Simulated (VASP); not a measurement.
Level of theory: r2SCAN meta-GGA, VASP's PBE PAW potentials (set 64) (plane waves; VASP).

VASP input:

POSCAR:
```
CuRhO2
1
    1.5432472580     0.8909937347     5.6954412496
   -1.5432472580     0.8909937347     5.6954412496
    0.0000000000    -1.7819884708     5.6954412498
Cu Rh O
1 1 2
Direct
  0.0000000000   0.0000000000   0.0000000000
  0.5000000000   0.5000000000   0.5000000000
  0.8926527457   0.8926527457   0.8926527457
  0.1073472543   0.1073472543   0.1073472543
```

### INCAR
```
ALGO=Normal
EDIFF=1E-6
EDIFFG=-0.02
ENCUT=520
IBRION=2
ISIF=3
ISMEAR=0
LASPH=.TRUE.
LCHARG=.FALSE.
LMAXMIX=4
LMIXTAU=.TRUE.
LREAL=.FALSE.
LWAVE=.FALSE.
METAGGA=R2SCAN
NELM=100
NSW=60
PREC=Accurate
SIGMA=0.05
SYSTEM=CuRhO2
```

KPOINTS:
```
Automatic mesh
0
Gamma
8 8 8
0 0 0
```

POTCAR, in this order: Cu Rh_pv O (PBE.64 set). Program: vasp_std.

Question: What does the run give for the energy per atom (σ→0)?

Answer: 
```yaml
energy per atom (σ→0): -12.537 eV/atom
```

**OSZICAR**
```
...
DAV:  13    -0.501460294468E+02   -0.43929E-01   -0.22778E-02  3950   0.294E+00    0.124E-01
DAV:  14    -0.501466804966E+02   -0.65105E-03   -0.26500E-03  4647   0.103E+00    0.107E-01
DAV:  15    -0.501467499511E+02   -0.69455E-04   -0.29945E-04  3829   0.161E-01    0.177E-02
DAV:  16    -0.501467741224E+02   -0.24171E-04   -0.10174E-04  4421   0.175E-01    0.291E-02
DAV:  17    -0.501467849989E+02   -0.10876E-04   -0.70572E-05  3853   0.125E-01    0.561E-03
DAV:  18    -0.501468125874E+02   -0.27589E-04   -0.12431E-05  3152   0.447E-02    0.561E-03
DAV:  19    -0.501468129068E+02   -0.31939E-06   -0.68011E-07  2027   0.192E-02
   1 F= -.50146813E+02 E0= -.50146813E+02  d E =-.501468E+02
```

The structure comes from a computed database's CuRhO2 entry (R-3m); how it stands against other phases isn't given here. It was relaxed first. The start is the result of an earlier pass.
